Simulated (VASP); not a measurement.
# SnHgN2 (P-4m2) in VASP: notebook

The runs below take SnHgN2 through single point, relaxation of cell and atoms, with PBE.

Everything below comes from runs of VASP 6.6.1. Logs are shortened: lines on timing, memory, paths and dates and some standing lists are left out, and cuts for length are marked.

**1. The structure**

The structure is tetragonal, space group P-4m2 (No. 115). Conventional cell: a = 3.513 Å, b = 3.513 Å, c = 5.369 Å, α = 90.00°, β = 90.00°, γ = 90.00°. Hg (site symmetry -4m2) has 4 N at 2.33 Å as nearest neighbours. Sn (site symmetry -4m2) has 4 N at 2.10 Å as nearest neighbours. Around N (site symmetry 2mm) lie 2 Sn at 2.10 Å and 2 Hg at 2.33 Å.

The cell was built by a generator and needn't be a form met in nature.

**2. Single point, PBE**

Contents of INCAR:

```
SYSTEM = SnHgN2
PREC = Accurate ; ENCUT = 520
EDIFF = 1E-6 ; ISMEAR = 0
SIGMA = 0.1 ; LREAL = .False.
LASPH = .True. ; NELM = 80
ALGO = Normal ; ISIF = 2
LWAVE = .False. ; LCHARG = .False.
GGA = PE ; NBANDS = 26
```

Contents of KPOINTS:

```
regular mesh
0
Gamma
  6 6 4
  0 0 0
```

Contents of POSCAR:

```
SnHgN2
1.0
    3.5126714626      0.0000000000      0.0000000000
    0.0000000000      3.5126714626      0.0000000000
    0.0000000000      0.0000000000      5.3687400110
Hg Sn N
1 1 2
Direct
    0.0000000000      0.0000000000      0.0000000000
    0.5000000000      0.5000000000      0.5000000000
    0.0000000000      0.5000000000      0.2843999909
    0.5000000000      0.0000000000      0.7156000091
```

Potentials or basis: VASP PAW PBE potentials, release 64 (Hg, Sn_d, N).

Started as:

```
$ cat potpaw_PBE.64/Hg/POTCAR potpaw_PBE.64/Sn_d/POTCAR potpaw_PBE.64/N/POTCAR > POTCAR
$ mpirun -np 1 vasp_std > vasp.out
```

OUTCAR:

```text
SYSTEM = SnHgN2
   PREC = Accurate
   ENCUT = 520
   EDIFF = 1E-6
   ISMEAR = 0
   LREAL = .False.
   LASPH = .True.
   NELM = 80
   ISIF = 2
   GGA = PE

 ion  position               nearest neighbor table
   1  0.000  0.000  0.000-   3 2.33   4 2.33   3 2.33   4 2.33   2 3.66   2 3.66   2 3.66   2 3.66
                             2 3.66   2 3.66   2 3.66   2 3.66
   2  0.500  0.500  0.500-   3 2.10   4 2.10   4 2.10   3 2.10   1 3.66   1 3.66   1 3.66   1 3.66
                             1 3.66   1 3.66   1 3.66   1 3.66
   3  0.000  0.500  0.284-   2 2.10   2 2.10   1 2.33   1 2.33
   4  0.500  0.000  0.716-   2 2.10   2 2.10   1 2.33   1 2.33

  LATTYP: Found a simple tetragonal cell.
 ALAT       =     3.5126714626
 C/A-ratio  =     1.5283922986

  Lattice vectors:

 A1 = (   3.5126714626,   0.0000000000,   0.0000000000)
 A2 = (   0.0000000000,   3.5126714626,   0.0000000000)
 A3 = (   0.0000000000,   0.0000000000,   5.3687400110)

Analysis of symmetry for initial positions (statically):
=====================================================================
 Subroutine PRICEL returns:
 Original cell was already a primitive cell.

 Routine SETGRP: Setting up the symmetry group for a
 simple tetragonal supercell.

 Subroutine GETGRP returns: Found  8 space group operations
 (whereof  8 operations were pure point group operations)
 out of a pool of 16 trial point group operations.

The static configuration has the point symmetry D_2d.

Analysis of symmetry for dynamics (positions and initial velocities):
=====================================================================
 Subroutine PRICEL returns:
 Original cell was already a primitive cell.

 Routine SETGRP: Setting up the symmetry group for a
 simple tetragonal supercell.

 Subroutine GETGRP returns: Found  8 space group operations
 (whereof  8 operations were pure point group operations)
 out of a pool of 16 trial point group operations.

The dynamic configuration has the point symmetry D_2d.

 Subroutine INISYM returns: Found  8 space group operations
 (whereof  8 operations are pure point group operations),
 and found     1 'primitive' translations

----------------------------------------------------------------------------------------

                                     Primitive cell

  volume of cell :      66.2441

  direct lattice vectors                    reciprocal lattice vectors
     3.512671463  0.000000000  0.000000000     0.284683612  0.000000000  0.000000000
     0.000000000  3.512671463  0.000000000     0.000000000  0.284683612  0.000000000
     0.000000000  0.000000000  5.368740011     0.000000000  0.000000000  0.186263443

  length of vectors
     3.512671463  3.512671463  5.368740011     0.284683612  0.284683612  0.186263443

  position of ions in fractional coordinates (direct lattice)
     0.000000000  0.000000000  0.000000000
     0.500000000  0.500000000  0.500000000
     0.000000000  0.500000000  0.284399991
     0.500000000  0.000000000  0.715600009

  ion indices of the primitive-cell ions
   primitive index   ion index
                 1           1
                 2           2
                 3           3
                 4           4

----------------------------------------------------------------------------------------

 KPOINTS: regular mesh

Automatic generation of k-mesh.
 Grid dimensions read from file:
 generate k-points for:    6    6    4

 Generating k-lattice:

  Cartesian coordinates                     Fractional coordinates (reciprocal lattice)
     0.047447269  0.000000000  0.000000000     0.166666667  0.000000000  0.000000000
     0.000000000  0.047447269  0.000000000     0.000000000  0.166666667  0.000000000
     0.000000000  0.000000000  0.046565861     0.000000000  0.000000000  0.250000000

  Length of vectors
     0.047447269  0.047447269  0.046565861

  Shift w.r.t. Gamma in fractional coordinates (k-lattice)
     0.000000000  0.000000000  0.000000000

 Subroutine IBZKPT returns following result:
 ===========================================

 Found     30 irreducible k-points:

 Following reciprocal coordinates:
            Coordinates               Weight
  0.000000  0.000000  0.000000      1.000000
  0.166667  0.000000  0.000000      4.000000
  0.333333  0.000000  0.000000      4.000000
  0.500000  0.000000  0.000000      2.000000
  0.166667  0.166667  0.000000      4.000000
  0.333333  0.166667  0.000000      8.000000
[... 16 lines left out ...]
  0.333333  0.000000  0.500000      4.000000
  0.500000  0.000000  0.500000      2.000000
 [... further k-points ...]
   k-points           NKPTS =     30   k-points in BZ     NKDIM =     30   number of bands    NBANDS=     26
   number of dos      NEDOS =    301   number of ions     NIONS =      4
   total plane-waves  NPLWV =  31360
   dimension x,y,z NGX =    28 NGY =   28 NGZ =   40
   dimension x,y,z NGXF=    56 NGYF=   56 NGZF=   80
   ions per type =               1   1   2
   NGX,Y,Z   is equivalent  to a cutoff of  13.25, 13.25, 12.39 a.u.
   NGXF,Y,Z  is equivalent  to a cutoff of  26.50, 26.50, 24.77 a.u.
 SYSTEM =  SnHgN2
   PREC   = accura    normal or accurate (medium, high low for compatibility)
   ISTART =      0    job   : 0-new  1-cont  2-samecut
   ICHARG =      2    charge: 1-file 2-atom 10-const
   ISPIN  =      1    spin polarized calculation?
   LNONCOLLINEAR =      F non collinear calculations
   LSORBIT =      F    spin-orbit coupling
   LASPH  =      T    aspherical Exc in radial PAW
   ENCUT  =  520.0 eV  38.22 Ry    6.18 a.u.   6.53  6.53  9.98*2*pi/ulx,y,z
   NELM   =     80;   NELMIN=  2; NELMDL= -5     # of ELM steps
   EDIFF  = 0.1E-05   stopping-criterion for ELM
   LREAL  =      F    real-space projection
   EDIFFG = 0.1E-04   stopping-criterion for IOM
   NSW    =      0    number of steps for IOM
   IBRION =     -1    ionic relax: 0-MD 1-quasi-New 2-CG
   NFREE  =      0    steps in history (QN), initial steepest desc. (CG)
   ISIF   =      2    stress and relaxation
   ISYM   =      2    0-nonsym 1-usesym 2-fastsym
   POTIM  = 0.5000    time-step for ionic-motion
   TEBEG  =    0.0;   TEEND  =   0.0 temperature during run
   PSTRESS=    0.0 pullay stress
   NELECT =      36.0000    total number of electrons
   NUPDOWN=      -1.0000    fix difference up-down
   EMIN   =  10.00;   EMAX   =-10.00  energy-range for DOS
   EFERMI =   0.00;   METHOD = LEGACY
   ISMEAR =     0;   SIGMA  =   0.10  broadening in eV -4-tet -1-fermi 0-gaus
   EFERMI_NEDOS =   21; number of points for ismear=-14 and -15
   IALGO  =     38    algorithm
   IMIX   =      4    mixing-type and parameters
     AMIX     =   0.40;   BMIX     =  1.00
     AMIX_MAG =   1.60;   BMIX_MAG =  1.00
  volume/ion in A,a.u.               =      16.56       111.76
  Fermi-wavevector in a.u.,A,eV,Ry     =   1.335959  2.524597 24.283500  1.784787
  Thomas-Fermi vector in A             =   2.464623
   LORBIT       =      0    0 simple, 1 ext, 2 COOP (PROOUT), +10 PAW based schemes
   GGA     = PE    functional components
   LHFCALC =     F    Hartree Fock is set to
   AEXX    =    0.0000 exact exchange contribution
   IVDW    =     0    specifies the selected vdW correction
   LEPSILON=     F    determine dielectric tensor
   LRPA    =     F    only Hartree local field effects (RPA)
 non-spin polarized calculation
 Gauss-broadening in eV      SIGMA  =   0.10
  energy-cutoff  :      520.00
  volume of cell :       66.24
 maximum number of plane-waves:      1800
 NGX is ok and might be reduce to    28
   NGX = 13   NGY = 13   NGZ = 19

 number of electron      36.0000013 magnetization

 Free energy of the ion-electron system (eV)
  ---------------------------------------------------
  ext. energy  EPLUGINS =         0.00000000
  ---------------------------------------------------
  free energy    TOTEN  =       -18.27913529 eV

  energy without entropy =      -18.27775758  energy(sigma->0) =      -18.27844644

 E-fermi :   4.6912     XC(G=0): -10.5666

 val. band max:        4.6542643011   @ k =   0.0000   0.0000   0.0000
 cond. band min:       4.9403433715   @ k =   0.0000   0.0000   0.2500
 fundamental gap:      0.2860790705
 Fermi energy:         4.6911737678

 k-point     1 :       0.0000    0.0000    0.0000
  band No.  band energies     occupation
      1     -16.7059      2.00000
      2     -16.5050      2.00000
      3     -16.5050      2.00000
      4     -16.4848      2.00000
      5     -16.3300      2.00000
      6     -10.6704      2.00000
[... 18 lines left out ...]
     25      13.6012      0.00000
     26      15.6410      0.00000

 k-point     2 :       0.1667    0.0000    0.0000
  band No.  band energies     occupation
      1     -16.6809      2.00000
      2     -16.5313      2.00000
      3     -16.5036      2.00000
      4     -16.4698      2.00000
      5     -16.3388      2.00000
      6     -10.4592      2.00000
[... 18 lines left out ...]
     25      13.5722      0.00000
     26      15.4621      0.00000

 k-point     3 :       0.3333    0.0000    0.0000
  band No.  band energies     occupation
      1     -16.6431      2.00000
      2     -16.5740      2.00000
      3     -16.5007      2.00000
      4     -16.4367      2.00000
      5     -16.3564      2.00000
      6      -9.9072      2.00000
[... 18 lines left out ...]
     25      13.0270      0.00000
     26      15.9264      0.00000

 k-point     4 :       0.5000    0.0000    0.0000
  band No.  band energies     occupation
      1     -16.6365      2.00000
      2     -16.5869      2.00000
      3     -16.4993      2.00000
      4     -16.4159      2.00000
      5     -16.3651      2.00000
      6      -9.4270      2.00000
[... 18 lines left out ...]
     25      12.8149      0.00000
     26      15.9891      0.00000
[... 496 lines left out ...]
      1     -16.6819      2.00000
      2     -16.5316      2.00000
      3     -16.5036      2.00000
      4     -16.4688      2.00000
      5     -16.3389      2.00000
      6     -10.2358      2.00000
[... 18 lines left out ...]
     25      13.4763      0.00000
     26      15.0858      0.00000

 k-point    23 :       0.3333    0.0000    0.5000
  band No.  band energies     occupation
      1     -16.6449      2.00000
      2     -16.5744      2.00000
      3     -16.5010      2.00000
      4     -16.4358      2.00000
      5     -16.3565      2.00000
      6      -9.7745      2.00000
[... 18 lines left out ...]
     25      14.0569      0.00000
     26      15.0319      0.00000

 k-point    24 :       0.5000    0.0000    0.5000
  band No.  band energies     occupation
      1     -16.6390      2.00000
      2     -16.5869      2.00000
      3     -16.4996      2.00000
      4     -16.4151      2.00000
      5     -16.3653      2.00000
      6      -9.4331      2.00000
[... 18 lines left out ...]
     25      14.5360      0.00000
     26      14.9642      0.00000

 [... further k-points ...]
[... 5 lines left out ...]
  --------------------------------------------------------------------------------------
  -------------------------------------------------------------------------------------
  Total        0.2019018      0.2019018      0.2806236      0.0000000      0.0000000      0.0000000
  in kB        4.8831857      4.8831857      6.7871493      0.0000000      0.0000000      0.0000000
  external PRESSURE =       5.5178402 kB  Pullay stress =       0.0000000 kB

 VOLUME and BASIS-vectors are now :
 -----------------------------------------------------------------------------
  energy-cutoff  :      520.00
  volume of cell :       66.24
      direct lattice vectors                 reciprocal lattice vectors
     3.512671463  0.000000000  0.000000000     0.284683612  0.000000000  0.000000000
     0.000000000  3.512671463  0.000000000     0.000000000  0.284683612  0.000000000
     0.000000000  0.000000000  5.368740011     0.000000000  0.000000000  0.186263443

 POSITION                                       TOTAL-FORCE (eV/Angst)
 -----------------------------------------------------------------------------------
      0.00000      0.00000      0.00000         0.000000     -0.000000     -0.000000
      1.75634      1.75634      2.68437         0.000000      0.000000     -0.000000
      0.00000      1.75634      1.52687         0.000000     -0.000000      0.053257
      1.75634      0.00000      3.84187         0.000000     -0.000000     -0.053257
 -----------------------------------------------------------------------------------
    total drift:                                0.000000      0.000000      0.000000

  FREE ENERGIE OF THE ION-ELECTRON SYSTEM (eV)
  ---------------------------------------------------
  free  energy   TOTEN  =       -18.2791352932 eV

  energy  without entropy=      -18.2777575771  energy(sigma->0) =      -18.27844644
```

Run time: 26 s. Hardware: 1 thread of AMD EPYC 9R14 (Zen 4), shared host; peak memory 0.17 GiB.

What came out:

| Quantity | Value |
| --- | --- |
| Free energy | -18.2791 eV |
| Pressure | 0.6 GPa |
| Largest force | 0.053 eV/Å |
| Band gap on the k mesh | none (metal or under the smearing width) |

Forces in eV/Å, atoms in the order of the input:
```
Hg   0.000  0.000  0.000
Sn   0.000  0.000  0.000
N    0.000  0.000  0.053
N    0.000  0.000 -0.053
```

Stress tensor (GPa, compression positive):
```
0.49 0.00 0.00
0.00 0.49 0.00
0.00 0.00 0.68
```

Levels at points of the mesh, in eV from the Fermi level:
```csv
k point,band 15,band 16,band 17,band 18,band 19,band 20,band 21,band 22
"(0.00, 0.00, 0.00)",-3.09,-1.56,-0.98,-0.04,-0.04,2.91,4.33,8.54
"(0.50, 0.00, 0.00)",-3.12,-2.68,-2.21,-0.34,2.65,3.34,4.94,6.52
"(0.50, 0.50, 0.00)",-3.61,-2.26,-2.26,-1.95,2.71,2.71,3.94,4.92
"(0.00, 0.00, 0.50)",-2.46,-2.46,-0.69,-0.69,1.41,1.96,4.31,6.45
"(0.50, 0.00, 0.50)",-2.27,-1.24,-1.16,-0.27,1.59,1.89,5.68,6.04
"(0.50, 0.50, 0.50)",-3.23,-3.10,-3.10,-2.88,4.73,4.88,4.88,5.01
```

The run has no spin-orbit coupling, so splittings on Hg are missing.

(Continued in part 2 of 2.)
